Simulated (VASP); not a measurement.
Data:

```
Rb
1.0
   -2.78744     2.78744     2.78744
    2.78744    -2.78744     2.78744
    2.78744     2.78744    -2.78744
Rb
1
Direct
  0.00000   0.00000   0.00000
```

Calculation: PBEsol GGA, VASP's PBE PAW potentials (set 64) (plane waves; VASP). Run with 480 eV cut-off, 8×8×8 Γ-centred mesh, first-order Methfessel-Paxton smearing of 0.10 eV, potentials Rb_sv.

Each row applies one change to this cell, which was relaxed at other settings and keeps the small stress of the first row; at a fixed cut-off the stress holds a Pulay part, so it need not integrate to ΔE exactly. Stress is in GPa, positive when the cell is compressed. In the uniaxial rows the stress changes less along the strained axis than across it, which would mean C11 < C12 and an unstable bcc lattice. Real bcc Rb has C11 slightly above C12; the k-mesh is most likely too coarse for this small difference, so these rows don't give the tetragonal shear stiffness.

```tsv
change	ΔE (meV/atom)	σxx	σyy	σzz	largest shear component, with its sign (GPa)	largest force (eV/Å)
none	0.0	0.00	0.00	0.00	0.00	0.000
isotropic strain of +3.0 %	(withheld)	(withheld)	(withheld)	(withheld)	(withheld)	(withheld)
uniaxial strain of -1.5 % along y	0.2	0.05	0.03	0.05	0.00	0.000
uniaxial strain of +4.0 % along x	0.4	-0.05	-0.13	-0.13	0.00	0.000
uniaxial strain of -2.0 % along y	0.3	0.07	0.05	0.07	0.00	0.000
uniaxial strain of +1.0 % along y	0.0	-0.04	-0.02	-0.04	0.00	0.000
```

What belongs in the gaps?

- isotropic strain of +3.0 %, ΔE (meV/atom): 5.7
- isotropic strain of +3.0 %, σxx: -0.22
- isotropic strain of +3.0 %, σyy: -0.22
- isotropic strain of +3.0 %, σzz: -0.22
- isotropic strain of +3.0 %, largest shear component, with its sign (GPa): 0.00
- isotropic strain of +3.0 %, largest force (eV/Å): 0.000

Failed runs are left out, and for metals the shear rows, which the mesh's noise covers.

The compound is Rb in the bcc structure.
